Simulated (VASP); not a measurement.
Here is the system:

```
TaSe2
1.0
    1.70888     0.98662     6.42423
   -1.70888     0.98662     6.42423
    0.00000    -1.97324     6.42423
Ta Se
1 2
Cartesian
  0.00000   0.00000   0.00000
  0.00000   0.00000   4.76054
  0.00000   0.00000  14.51214
```

All values below come from PBEsol GGA, VASP's PBE PAW potentials (set 64) (plane waves; VASP). Numerical set-up: 480 eV cut-off, 10×10×10 Γ-centred mesh, first-order Methfessel-Paxton smearing of 0.10 eV, potentials Ta_pv Se.

Question: Give the stress tensor in GPa (positive for a compressed cell).

Answer: 
```
0.47  0.00  0.00
0.00  0.47  0.00
0.00  0.00  1.11
```
The pressure is its mean diagonal, 0.68 GPa.

The structure comes from a computed database's TaSe2 entry (R-3m); how it stands against other phases isn't given here. This cell was strained or had an atom moved on purpose. The electron count is odd and the run is not spin-polarised, which forces a metal.
